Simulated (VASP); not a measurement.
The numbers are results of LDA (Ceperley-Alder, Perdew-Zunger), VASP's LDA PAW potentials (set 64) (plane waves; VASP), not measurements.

A VASP calculation is set up with these files.

**INCAR**
```
SYSTEM = MoN
PREC = Accurate
ENCUT = 400
EDIFF = 1E-6
NELM = 100
ALGO = Normal
LREAL = .FALSE.
LASPH = .TRUE.
ISMEAR = -1
SIGMA = 0.1
LMAXMIX = 4
LWAVE = .FALSE.
LCHARG = .FALSE.
ISIF = 2
```

File POSCAR:
```
MoN
2.8625680
  1.0000000000   0.0000000000   0.0000000000
 -0.5000000000   0.8660251914   0.0000000000
  0.0000000000   0.0000000000   4.0001257612
Mo N
4 4
Cart
  0.0000000000   0.0000000000   1.0000314403
  0.0000000000   0.0000000000   3.0000943209
  0.0000000000   0.0000000000   2.0000628806
  0.0000000000   0.0000000000   0.0000000000
 -0.0000005000   0.5773504163   1.4794465128
  0.5000005000   0.2886747751   2.5206792484
  0.5000005000   0.2886747751   3.4795093934
 -0.0000005000   0.5773504163   0.5206163678
```

### KPOINTS
```
Automatic mesh
0
Gamma
5 5 1
0 0 0
```

POTCAR, in this order: Mo_sv N (LDA.64 set). Program: vasp_std.

Output of the run:

OUTCAR:
```
 ion  position               nearest neighbor table
   1  0.000  0.000  0.250-   5 2.15   8 2.15   5 2.15   8 2.15   5 2.15   8 2.15   3 2.86   4 2.86
  LATTYP: Found a hexagonal cell.
 ALAT       =     2.8625680000
 C/A-ratio  =     4.0001257612
 Subroutine PRICEL returns:
 Original cell was already a primitive cell.
 Subroutine GETGRP returns: Found 24 space group operations
The static configuration has the point symmetry D_3d.
 The point group associated with its full space group is D_6h.
The dynamic configuration has the point symmetry D_3d.
 Subroutine INISYM returns: Found 24 space group operations
 Subroutine IBZKPT returns following result:
 Found      5 irreducible k-points:

 Following reciprocal coordinates:
            Coordinates               Weight
  0.000000  0.000000  0.000000      1.000000
  0.200000 -0.000000  0.000000      6.000000
  0.400000 -0.000000  0.000000      6.000000
  0.200000  0.200000  0.000000      6.000000
  0.400000  0.200000  0.000000      6.000000
   k-points           NKPTS =      5   k-points in BZ     NKDIM =      5   number of bands    NBANDS=     45
   number of dos      NEDOS =    301   number of ions     NIONS =      8
   total plane-waves  NPLWV =  32000
...
```

**OSZICAR**
```
       N       E                     dE             d eps       ncg     rms          rms(c)
DAV:   1     0.764454924619E+03    0.76445E+03   -0.39163E+04   450   0.146E+03
DAV:   2    -0.471800448065E+02   -0.81163E+03   -0.79227E+03   483   0.491E+02
DAV:   3    -0.100557882644E+03   -0.53378E+02   -0.52398E+02   578   0.110E+02
DAV:   4    -0.101724620531E+03   -0.11667E+01   -0.11497E+01   548   0.139E+01
DAV:   5    -0.101754185668E+03   -0.29565E-01   -0.28526E-01   546   0.187E+00    0.593E+01
DAV:   6    -0.916487597061E+02    0.10105E+02   -0.94696E+01   533   0.432E+01    0.153E+01
DAV:   7    -0.908722173445E+02    0.77654E+00   -0.17068E+01   562   0.191E+01    0.137E+01
DAV:   8    -0.906222055864E+02    0.25001E+00   -0.55069E+00   572   0.130E+01    0.465E+00
DAV:   9    -0.903395927635E+02    0.28261E+00   -0.17851E+00   564   0.608E+00    0.772E-01
DAV:  10    -0.903372739624E+02    0.23188E-02   -0.54497E-02   554   0.118E+00    0.348E-01
DAV:  11    -0.903367612596E+02    0.51270E-03   -0.32766E-03   588   0.311E-01    0.124E-01
DAV:  12    -0.903367464171E+02    0.14843E-04   -0.18039E-04   567   0.841E-02    0.414E-02
DAV:  13    -0.903367433749E+02    0.30422E-05   -0.43794E-05   556   0.286E-02    0.695E-03
DAV:  14    -0.903367428875E+02    0.48737E-06   -0.28731E-06   431   0.834E-03
   1 F= -.90336743E+02 E0= -.90298301E+02  d E =-.768845E-01
```

**OUTCAR**
```
------------------------ aborting loop because EDIFF is reached ----------------------------------------
  FORCE on cell =-STRESS in cart. coord.  units (eV):
  Direction    XX          YY          ZZ          XY          YZ          ZX
  --------------------------------------------------------------------------------------
  Total      -10.8923359    -10.8923306    -11.5026568      0.0000000      0.0000000      0.0000000
  in kB     -214.7632669   -214.7631615   -226.7969118      0.0000000      0.0000000      0.0000000
  external PRESSURE =    -218.7744467 kB  Pullay stress =       0.0000000 kB
  volume of cell :       81.26
      direct lattice vectors                 reciprocal lattice vectors
     2.862568000  0.000000000  0.000000000     0.349336680  0.201689675  0.000000000
    -1.431284000  2.479056000  0.000000000     0.000000000  0.403379351  0.000000000
     0.000000000  0.000000000 11.450632000     0.000000000  0.000000000  0.087331424
  FREE ENERGIE OF THE ION-ELECTRON SYSTEM (eV)
  ---------------------------------------------------
  free  energy   TOTEN  =       -90.3367428875 eV

  energy  without entropy=      -90.2598584152  energy(sigma->0) =      -90.29830065
```
(Selected blocks of OUTCAR.)

At this cut-off the stress carries a Pulay error, which pulls relaxed volumes low.

The structure comes from a computed database's MoN entry; how it stands against other phases isn't given here. The cell was not relaxed at this level. The k-mesh is coarse (spacing up to 0.55 per Å, 2π included), so the numbers may not be converged in it. The run is one of a series of settings (KPOINTS 5×5×1 Γ-centred mesh against the base run), some of them coarse on purpose.
